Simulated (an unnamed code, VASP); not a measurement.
## Ge4I: VASP beside the unnamed code

Contents of INCAR:

```
SYSTEM = Ge4I
ALGO = Normal ; EDIFF = 1E-7
EDIFFG = -0.04 ; ENCUT = 600
GGA = PE ; IBRION = 2
ISIF = 3 ; ISMEAR = 0
LASPH = .TRUE. ; LCHARG = .FALSE.
LREAL = .FALSE. ; LWAVE = .FALSE.
NELM = 100 ; NSW = 90
PREC = Accurate ; SIGMA = 0.1
```

Contents of KPOINTS:

```
k-points
0
G
  4 4 4
  0 0 0
```

The input POSCAR:

```
Ge4I
1.0
   -3.1519365200      3.1519365200      3.1519365200
    3.1519365200     -3.1519365200      3.1519365200
    3.1519365200      3.1519365200     -3.1519365200
Ge I
4 1
Direct
    0.0000000000      0.0000000000      0.5000000000
    0.0000000000      0.5000000000      0.0000000000
    0.5000000000      0.0000000000      0.0000000000
    0.5000000000      0.5000000000      0.5000000000
    0.0000000000      0.0000000000      0.0000000000
```

Input for the unnamed code:

```yaml
crystal:
  lattice:
    - [-3.15193652, 3.15193652, 3.15193652]
    - [3.15193652, -3.15193652, 3.15193652]
    - [3.15193652, 3.15193652, -3.15193652]
  atoms:
    - { symbol: Ge, position: [0.0, 0.0, 0.5] }
    - { symbol: Ge, position: [0.0, 0.5, 0.0] }
    - { symbol: Ge, position: [0.5, 0.0, 0.0] }
    - { symbol: Ge, position: [0.5, 0.5, 0.5] }
    - { symbol: I, position: [0.0, 0.0, 0.0] }
basis:
  ecutwfc: 420
kpoints:
  mp_grid: { grid: [4, 4, 4] }
hamiltonian:
  xc: pbe
scf:
  occupations: { method: gaussian, width: 0.1 }
  lower_state_search: "off"
output:
  forces: true
  stress: true
  eigenvalues: true
relax:
  adjacent_minimum: "off"
  f_tol: 0.04
  max_steps: 70
  cell: { stress_tol: 0.4 }
```

Change from the starting cell: species swapped into the CrGa4 type (Im-3m, No. 229).

Alike in both runs: task relaxation of cell and atoms; functional PBE; k mesh 4 × 4 × 4; occupations gaussian, width 0.1 eV; no spin polarisation.

|  | VASP | unnamed code |
| --- | --- | --- |
| version | VASP 6.6.1 | unnamed code |
| potentials or method | VASP PAW PBE potentials, release 64 (Ge_d, I) | scalar-relativistic, plane waves, PAW |
| plane-wave cutoff (eV) | 600 | 420 |
| valence electrons in the cell | 63 | 73 |

|  | VASP | unnamed code | unnamed code less VASP |
| --- | --- | --- | --- |
| gap on the k mesh at the Fermi level, each at its own relaxed structure (eV) | none | none | - |
| relaxed volume (Å³/atom) | 29.06 | 28.90 | -0.166 |
| relaxed cell length with the largest relative difference (Å) | 5.736 | 5.725 | -0.0109 |
| energy change over the relaxation (meV/atom) | -86 | -85 | +0.6 |

A gap of «none» marks a metal or a gap that the smearing closes. The two sets of potentials don't hold the same shells in valence.

Caveats: the volume moved by over 15 % (VASP); an odd number of electrons without spin polarisation forces a metal; a magnetic or distorted state may lie lower. The runs have no spin-orbit coupling, so splittings on I are missing.

Run times:

|  | VASP | unnamed code |
| --- | --- | --- |
| wall time | not given | 11 s |
| run on | 1 core | 1 thread |
| processor | AMD EPYC 9R45 (Zen 5) | Arm Neoverse V1 |
| launch command | `mpirun -np 1 vasp_std > vasp.out` | `dft run input.yaml --threads 1 --pin off --max-ram 2048MiB --backend cpu --events-out ev --progress --plain --runs-dir out` |

Each time is that of a single run on a shared host, so it is rough. The unnamed code's time covers its whole relaxation, of 3 steps. The unnamed code was a development build. These times show the scale of the cost.
